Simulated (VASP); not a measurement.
# HfS2 in VASP: further runs

Runs on HfS2. Level: PBE+D3(BJ). Tasks: single point.

All numbers are computed with VASP 6.6.1; they aren't measurements. Logs are shortened: lines on timing, memory, paths and dates and some standing lists are left out, and cuts for length are marked.

### Step 1. The cell of the first run

The cell holds a slab with vacuum, 6 atoms: a = 3.618 Å, b = 3.618 Å, c = 23.322 Å, α = 90.00°, β = 90.00°, γ = 120.00°.

### Step 2. Single point, PBE+D3(BJ) (layers slid over each other)

Contents of INCAR:

```
  PREC = Accurate
  ENCUT = 400
  EDIFF = 1E-6
  ISMEAR = 0
  SIGMA = 0.05
  LREAL = F
  LASPH = T
  NELM = 120
  ALGO = Normal
  ISIF = 2
  LWAVE = F
  LCHARG = T
  LDIPOL = T
  IDIPOL = 3
  DIPOL = 0.5 0.5 0.388
  GGA = PE
  IVDW = 12
  LELF = T
  LVHAR = T
  LVACPOTAV = T
  NBANDS = 31
  GGA_COMPAT = F
  NELMDL = -8
```

Contents of KPOINTS:

```
Automatic mesh
0
Gamma
  9 9 1
```

Contents of POSCAR:

```
HfS2
1.0
    3.6183553018      0.0000000000      0.0000000000
   -1.8091776509      3.1335876113      0.0000000000
    0.0000000000      0.0000000000     23.3218276979
Hf S
2 4
Direct
    0.0000000000      0.0000000000      0.2553597858
   -0.3333333333      0.8333333333      0.5212443437
    0.3333333333      0.6666666667      0.3177672841
    0.6666666667      0.3333333333      0.1929522874
    0.0000000000      1.5000000000      0.5836518421
    0.3333333333      1.1666666667      0.4588368454
```

Potentials or basis: VASP PAW PBE potentials, release 64 (Hf_pv, S).

The run is started by

```console
cat potpaw_PBE.64/Hf_pv/POTCAR potpaw_PBE.64/S/POTCAR > POTCAR
mpirun -np 1 vasp_std > vasp.out
```

OUTCAR:

```text
PREC = Accurate
   ENCUT = 400
   EDIFF = 1E-6
   ISMEAR = 0
   LREAL = F
   LASPH = T
   NELM = 120
   ISIF = 2
   GGA = PE
   IVDW = 12
   NELMDL = -8
 IVDW          = 12

 ion  position               nearest neighbor table
   1  0.000  0.000  0.255-   3 2.55   3 2.55   3 2.55   4 2.55   4 2.55   4 2.55
   2  0.667  0.833  0.521-   6 2.55   6 2.55   6 2.55   5 2.55   5 2.55   5 2.55
   3  0.333  0.667  0.318-   1 2.55   1 2.55   1 2.55
   4  0.667  0.333  0.193-   1 2.55   1 2.55   1 2.55
   5  0.000  0.500  0.584-   2 2.55   2 2.55   2 2.55
   6  0.333  0.167  0.459-   2 2.55   2 2.55   2 2.55

  LATTYP: Found a hexagonal cell.
 ALAT       =     3.6183553018
 C/A-ratio  =     6.4454222299

  Lattice vectors:

 A1 = (   3.6183553018,   0.0000000000,   0.0000000000)
 A2 = (  -1.8091776509,   3.1335876113,   0.0000000000)
 A3 = (   0.0000000000,   0.0000000000,  23.3218276979)

Analysis of symmetry for initial positions (statically):
=====================================================================
 Subroutine PRICEL returns:
 Original cell was already a primitive cell.

 Routine SETGRP: Setting up the symmetry group for a
 hexagonal supercell.

 Subroutine GETGRP returns: Found  4 space group operations
 (whereof  2 operations were pure point group operations)
 out of a pool of 24 trial point group operations.

The static configuration has the point symmetry C_1h.
 The point group associated with its full space group is C_2h.

Analysis of symmetry for dynamics (positions and initial velocities):
=====================================================================
 Subroutine PRICEL returns:
 Original cell was already a primitive cell.

 Routine SETGRP: Setting up the symmetry group for a
 hexagonal supercell.

 Subroutine GETGRP returns: Found  4 space group operations
 (whereof  2 operations were pure point group operations)
 out of a pool of 24 trial point group operations.

The dynamic configuration has the point symmetry C_1h.
 The point group associated with its full space group is C_2h.

 Subroutine INISYM returns: Found  4 space group operations
 (whereof  2 operations are pure point group operations),
 and found     1 'primitive' translations

----------------------------------------------------------------------------------------

                                     Primitive cell

  volume of cell :     264.4330

  direct lattice vectors                    reciprocal lattice vectors
     3.618355302  0.000000000  0.000000000     0.276368658  0.159561519  0.000000000
    -1.809177651  3.133587611  0.000000000     0.000000000  0.319123039  0.000000000
     0.000000000  0.000000000 23.321827698     0.000000000  0.000000000  0.042878286

  length of vectors
     3.618355302  3.618355302 23.321827698     0.319123039  0.319123039  0.042878286

  position of ions in fractional coordinates (direct lattice)
     0.000000000  0.000000000  0.255359786
     0.666666667  0.833333333  0.521244344
     0.333333333  0.666666667  0.317767284
     0.666666667  0.333333333  0.192952287
     0.000000000  0.500000000  0.583651842
     0.333333333  0.166666667  0.458836845

  ion indices of the primitive-cell ions
   primitive index   ion index
                 1           1
                 2           2
                 3           3
                 4           4
                 5           5
                 6           6

----------------------------------------------------------------------------------------

 KPOINTS: Automatic mesh

Automatic generation of k-mesh.
 Grid dimensions read from file:
 generate k-points for:    9    9    1

 Generating k-lattice:

  Cartesian coordinates                     Fractional coordinates (reciprocal lattice)
     0.030707629  0.017729058  0.000000000     0.111111111 -0.000000000  0.000000000
     0.000000000  0.035458115  0.000000000     0.000000000  0.111111111  0.000000000
     0.000000000  0.000000000  0.042878286     0.000000000  0.000000000  1.000000000

  Length of vectors
     0.035458115  0.035458115  0.042878286

  Shift w.r.t. Gamma in fractional coordinates (k-lattice)
     0.000000000  0.000000000  0.000000000

 Subroutine IBZKPT returns following result:
 ===========================================

 Found     25 irreducible k-points:

 Following reciprocal coordinates:
            Coordinates               Weight
  0.000000  0.000000  0.000000      1.000000
  0.111111 -0.000000  0.000000      2.000000
  0.000000  0.111111  0.000000      4.000000
  0.222222 -0.000000  0.000000      2.000000
  0.000000  0.222222  0.000000      4.000000
  0.333333 -0.000000  0.000000      2.000000
[... 16 lines left out ...]
 -0.222222 -0.444444  0.000000      4.000000
  0.444444  0.333333  0.000000      4.000000
   k-points           NKPTS =     25   k-points in BZ     NKDIM =     25   number of bands    NBANDS=     31
   number of dos      NEDOS =    301   number of ions     NIONS =      6
   total plane-waves  NPLWV =  92160
   dimension x,y,z NGX =    24 NGY =   24 NGZ =  160
   dimension x,y,z NGXF=    48 NGYF=   48 NGZF=  320
   ions per type =               2   4
   NGX,Y,Z   is equivalent  to a cutoff of  11.03, 11.03, 11.41 a.u.
   NGXF,Y,Z  is equivalent  to a cutoff of  22.05, 22.05, 22.81 a.u.
 SYSTEM =  unknown system
   PREC   = accura    normal or accurate (medium, high low for compatibility)
   ISTART =      0    job   : 0-new  1-cont  2-samecut
   ICHARG =      2    charge: 1-file 2-atom 10-const
   ISPIN  =      1    spin polarized calculation?
   LNONCOLLINEAR =      F non collinear calculations
   LSORBIT =      F    spin-orbit coupling
   LASPH  =      T    aspherical Exc in radial PAW
   ENCUT  =  400.0 eV  29.40 Ry    5.42 a.u.   5.90  5.90 38.03*2*pi/ulx,y,z
   NELM   =    120;   NELMIN=  2; NELMDL= -8     # of ELM steps
   EDIFF  = 0.1E-05   stopping-criterion for ELM
   LREAL  =      F    real-space projection
   EDIFFG = 0.1E-04   stopping-criterion for IOM
   NSW    =      0    number of steps for IOM
   IBRION =     -1    ionic relax: 0-MD 1-quasi-New 2-CG
   NFREE  =      0    steps in history (QN), initial steepest desc. (CG)
   ISIF   =      2    stress and relaxation
   ISYM   =      2    0-nonsym 1-usesym 2-fastsym
   POTIM  = 0.5000    time-step for ionic-motion
   TEBEG  =    0.0;   TEEND  =   0.0 temperature during run
   PSTRESS=    0.0 pullay stress
   NELECT =      44.0000    total number of electrons
   NUPDOWN=      -1.0000    fix difference up-down
   EMIN   =  10.00;   EMAX   =-10.00  energy-range for DOS
   EFERMI =   0.00;   METHOD = LEGACY
   ISMEAR =     0;   SIGMA  =   0.05  broadening in eV -4-tet -1-fermi 0-gaus
   EFERMI_NEDOS =   21; number of points for ismear=-14 and -15
   IALGO  =     38    algorithm
   IMIX   =      4    mixing-type and parameters
     AMIX     =   0.40;   BMIX     =  1.00
     AMIX_MAG =   1.60;   BMIX_MAG =  1.00
  volume/ion in A,a.u.               =      44.07       297.41
  Fermi-wavevector in a.u.,A,eV,Ry     =   0.900438  1.701581 11.031450  0.810789
  Thomas-Fermi vector in A             =   2.023396
   LORBIT       =      0    0 simple, 1 ext, 2 COOP (PROOUT), +10 PAW based schemes
   GGA     = PE    functional components
   LHFCALC =     F    Hartree Fock is set to
   AEXX    =    0.0000 exact exchange contribution
   IVDW    =    12    specifies the selected vdW correction
   LEPSILON=     F    determine dielectric tensor
   LRPA    =     F    only Hartree local field effects (RPA)
 non-spin polarized calculation
 Gauss-broadening in eV      SIGMA  =   0.05
  energy-cutoff  :      400.00
  volume of cell :      264.43
 maximum number of plane-waves:      4828
   NGX = 11   NGY = 11   NGZ = 77

 dipolmoment           0.000000      0.000000      0.000039 electrons x Angstroem

 number of electron      44.0000007 magnetization

 dipolmoment           0.000000      0.000000     -0.000002 electrons x Angstroem

 Free energy of the ion-electron system (eV)
  ---------------------------------------------------
  ext. energy  EPLUGINS =         0.00000000
  ---------------------------------------------------
  free energy    TOTEN  =       -45.82412703 eV

  energy without entropy =      -45.82412703  energy(sigma->0) =      -45.82412703

 E-fermi :  -1.2404     XC(G=0):  -5.3275

 val. band max:       -1.4883981151   @ k =   0.0000   0.0000   0.0000
 cond. band min:      -0.3478499774   @ k =   0.0000   0.4444   0.0000
 fundamental gap:      1.1405481377
 Fermi energy:        -1.2404031516

 k-point     1 :       0.0000    0.0000    0.0000
  band No.  band energies     occupation
      1     -32.1731      2.00000
      2     -32.1731      2.00000
      3     -32.0607      2.00000
      4     -32.0607      2.00000
      5     -32.0604      2.00000
      6     -32.0604      2.00000
[... 23 lines left out ...]
     30       4.1402      0.00000
     31       4.1621      0.00000

 k-point     2 :       0.1111   -0.0000    0.0000
  band No.  band energies     occupation
      1     -32.1686      2.00000
      2     -32.1686      2.00000
      3     -32.0842      2.00000
      4     -32.0842      2.00000
      5     -32.0657      2.00000
      6     -32.0657      2.00000
[... 23 lines left out ...]
     30       3.6667      0.00000
     31       4.0396      0.00000

 k-point     3 :       0.0000    0.1111    0.0000
  band No.  band energies     occupation
      1     -32.1686      2.00000
      2     -32.1686      2.00000
      3     -32.0840      2.00000
      4     -32.0840      2.00000
      5     -32.0659      2.00000
      6     -32.0659      2.00000
[... 703 lines left out ...]
     30       4.1064      0.00000
     31       5.0907      0.00000

 k-point    24 :       0.4444    0.3333    0.0000
  band No.  band energies     occupation
      1     -32.2266      2.00000
      2     -32.2266      2.00000
      3     -32.1531      2.00000
      4     -32.1531      2.00000
      5     -32.1315      2.00000
      6     -32.1315      2.00000
[... 23 lines left out ...]
     30       4.0931      0.00000
     31       5.0035      0.00000

 [... further k-points ...]

------------------------ aborting loop because EDIFF is reached ----------------------------------------

 Edisp (eV)   -1.61145

 E8    (eV) :    -0.7149

  FORCE on cell =-STRESS in cart. coord.  units (eV):
  Direction    XX          YY          ZZ          XY          YZ          ZX
  --------------------------------------------------------------------------------------
  -------------------------------------------------------------------------------------
  Total      -0.77227    -0.73555    -0.88329    -0.03180     0.01796     0.03111
  in kB      -4.67912    -4.45664    -5.35176    -0.19268     0.10882     0.18849
  external pressure =       -4.83 kB  Pullay stress =        0.00 kB

 VOLUME and BASIS-vectors are now :
 -----------------------------------------------------------------------------
  energy-cutoff  :      400.00
  volume of cell :      264.43
      direct lattice vectors                 reciprocal lattice vectors
     3.618355302  0.000000000  0.000000000     0.276368658  0.159561519  0.000000000
    -1.809177651  3.133587611  0.000000000     0.000000000  0.319123039  0.000000000
     0.000000000  0.000000000 23.321827698     0.000000000  0.000000000  0.042878286

 POSITION                                       TOTAL-FORCE (eV/Angst)
 -----------------------------------------------------------------------------------
      0.00000      0.00000      5.95546        -0.001786     -0.001031      0.043192
      0.90459      2.61132     12.15637         0.001786      0.001031     -0.043192
     -0.00000      2.08906      7.41091        -0.004686     -0.002705     -0.037242
      1.80918      1.04453      4.50000        -0.000471     -0.000272      0.073512
     -0.90459      1.56679     13.61183         0.000471      0.000272     -0.073512
      0.90459      0.52226     10.70091         0.004686      0.002705      0.037242
 -----------------------------------------------------------------------------------
    total drift:                                0.000000     -0.000000     -0.000134

  FREE ENERGIE OF THE ION-ELECTRON SYSTEM (eV)
  ---------------------------------------------------
  free  energy   TOTEN  =       -47.4355777801 eV

  energy  without entropy=      -47.4355777801  energy(sigma->0) =      -47.43557778

 vacuum level on the upper side and lower side of the slab         4.828         4.828
```

Wall time 4.9 min (1 thread of Intel Xeon 8259CL, shared host); peak memory 0.34 GiB.

What came out:

```
Free energy                : -47.4356 eV
Largest force              : 0.074 eV/Å
Band gap on the k mesh     : 1.14 eV (least direct gap 2.00 eV)
Dispersion energy per atom : -0.269 eV
```

Forces in eV/Å, atoms in the order of the input:
```
Hf  -0.002 -0.001  0.043
Hf   0.002  0.001 -0.043
S   -0.005 -0.003 -0.037
S    0.000  0.000  0.074
S    0.000  0.000 -0.074
S    0.005  0.003  0.037
```

Levels at points of the mesh, in eV from the valence-band top:
| k point | band 18 | band 19 | band 20 | band 21 | band 22 | band 23 | band 24 | band 25 | band 26 | band 27 |
| --- | --- | --- | --- | --- | --- | --- | --- | --- | --- | --- |
| (0.00, 0.00, 0.00) | -0.57 | -0.08 | -0.05 | -0.03 | 0.00 | 2.04 | 2.04 | 2.04 | 2.04 | 2.69 |

Caveat: the cell differs from its parent crystal (layers slid over each other); spin-orbit coupling is left out, which moves the levels of the heavy elements.

(Part 1 of 2 ends here.)
